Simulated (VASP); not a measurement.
OSZICAR of a VASP run on CsI (CsCl type):

OSZICAR:
```
       N       E                     dE             d eps       ncg     rms          rms(c)
DAV:   1     0.994833155203E+02    0.99483E+02   -0.62024E+03   480   0.110E+03
DAV:   2     0.693268712186E+01   -0.92551E+02   -0.85851E+02   728   0.165E+02
DAV:   3    -0.898739081995E+00   -0.78314E+01   -0.78065E+01   620   0.558E+01
DAV:   4    -0.102039946680E+01   -0.12166E+00   -0.12164E+00   548   0.837E+00
DAV:   5    -0.102191034042E+01   -0.15109E-02   -0.15108E-02   612   0.101E+00    0.140E+00
DAV:   6    -0.896604777923E+00    0.12531E+00   -0.17453E-01   532   0.193E+00    0.101E+00
DAV:   7    -0.870937842280E+00    0.25667E-01   -0.13723E-01   560   0.179E+00    0.524E-01
DAV:   8    -0.874250028593E+00   -0.33122E-02   -0.10120E-02   524   0.693E-01    0.702E-02
DAV:   9    -0.874662135405E+00   -0.41211E-03   -0.10939E-03   576   0.217E-01    0.707E-02
DAV:  10    -0.874746903148E+00   -0.84768E-04   -0.11572E-04   536   0.835E-02    0.123E-02
DAV:  11    -0.874746243757E+00    0.65939E-06   -0.27828E-05   576   0.285E-02    0.393E-03
DAV:  12    -0.874747306908E+00   -0.10632E-05   -0.35069E-06   548   0.139E-02    0.216E-03
DAV:  13    -0.874747318500E+00   -0.11592E-07   -0.88548E-08   432   0.216E-03
   1 F= -.87474732E+00 E0= -.87474732E+00  d E =-.839324E-13
```

Problem. Which electronic solver shows in the log?

Solution. It is blocked Davidson (ALGO = Normal, or the opening steps of other solvers). The INCAR had ALGO = Normal.

Problem. Can the final energy be trusted as converged?

Solution. Self-consistency was reached. It stopped with EDIFF = 1E-7, NELM = 100 (optB86b-vdW, plane waves, VASP's PBE PAW potentials (set 64)).

The compound is CsI in the CsCl type structure. This cell is one point of a volume scan, at 1.06 of the reference volume.
